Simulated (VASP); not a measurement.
All values below come from PW91 GGA, VASP's PBE PAW potentials (set 64) (plane waves; VASP 6.6.1).

VASP input:

KPOINTS:
```
Automatic mesh
0
Gamma
1 1 1
0 0 0
```

File POSCAR:
```
Cs atom
12.0
  1.0000000000   0.0000000000   0.0000000000
  0.0000000000   1.0416666667   0.0000000000
  0.0000000000   0.0000000000   1.0833333333
Cs
1
Cart
  0.0000000000   0.0000000000   0.0000000000
```

INCAR:
```
SYSTEM = Cs atom
PREC = Normal
ENCUT = 520
EDIFF = 1E-6
NELM = 200
ALGO = All
LREAL = .FALSE.
LASPH = .TRUE.
ISMEAR = 0
SIGMA = 0.01
GGA = 91
LMAXMIX = 4
ISPIN = 2
MAGMOM = 1
LORBIT = 10
LWAVE = .FALSE.
LCHARG = .FALSE.
ISYM = 0
NUPDOWN = 1
```

POTCAR, in this order: Cs_sv (PBE.64 set). Program: vasp_gam. Read from the step before: WAVECAR.

The resulting files:

File OSZICAR:
```
       N       E                     dE             d eps       ncg     rms           ort
SDA:   1    -0.145754275336E+00   -0.14575E+00    0.00000E+00     9   0.671E-02   0.000E+00
CGA:   2    -0.147283238101E+00   -0.15290E-02   -0.15288E-02     9   0.205E-02   0.831E-05
CGA:   3    -0.147810368326E+00   -0.52713E-03   -0.52956E-03     9   0.620E-03  -0.421E-04
CGA:   4    -0.147933586402E+00   -0.12322E-03   -0.12311E-03     9   0.119E-03  -0.205E-04
CGA:   5    -0.147964003872E+00   -0.30417E-04   -0.30754E-04     9   0.409E-04  -0.608E-05
CGA:   6    -0.147973865697E+00   -0.98618E-05   -0.99070E-05     9   0.949E-05  -0.125E-05
CGA:   7    -0.147976323555E+00   -0.24579E-05   -0.24677E-05     9   0.221E-05  -0.219E-06
CGA:   8    -0.147976921844E+00   -0.59829E-06   -0.58426E-06     9   0.560E-06   0.291E-06
   1 F= -.14797692E+00 E0= -.14797692E+00  d E =-.172403E-18  mag=     1.0000
```

**OUTCAR**
```
------------------------ aborting loop because EDIFF is reached ----------------------------------------
  FORCE on cell =-STRESS in cart. coord.  units (eV):
  Direction    XX          YY          ZZ          XY          YZ          ZX
  --------------------------------------------------------------------------------------
  Total       -0.1055534     -0.0814270     -0.0619017     -0.0000147      0.0000004      0.0000026
  in kB       -0.0867258     -0.0669028     -0.0508603     -0.0000121      0.0000004      0.0000021
  external PRESSURE =      -0.0681630 kB  Pullay stress =       0.0000000 kB
  volume of cell :     1950.00
      direct lattice vectors                 reciprocal lattice vectors
    12.000000000  0.000000000  0.000000000     0.083333333  0.000000000  0.000000000
     0.000000000 12.500000000  0.000000000     0.000000000  0.080000000  0.000000000
     0.000000000  0.000000000 13.000000000     0.000000000  0.000000000  0.076923077
 POSITION                                       TOTAL-FORCE (eV/Angst)
 -----------------------------------------------------------------------------------
      0.00000      0.00000      0.00000         0.000001     -0.000001     -0.000005
 -----------------------------------------------------------------------------------
    total drift:                                0.000001     -0.000001     -0.000005
  FREE ENERGIE OF THE ION-ELECTRON SYSTEM (eV)
  ---------------------------------------------------
  free  energy   TOTEN  =        -0.1479769218 eV

  energy  without entropy=       -0.1479769218  energy(sigma->0) =       -0.14797692

 total charge

# of ion       s       p       d       tot
------------------------------------------
    1        1.903   4.668   0.000   6.572

 magnetization (x)

# of ion       s       p       d       tot
------------------------------------------
    1        0.035  -0.015   0.000   0.020
```
(Selected blocks of OUTCAR.)

The cell is a free atom in a box.
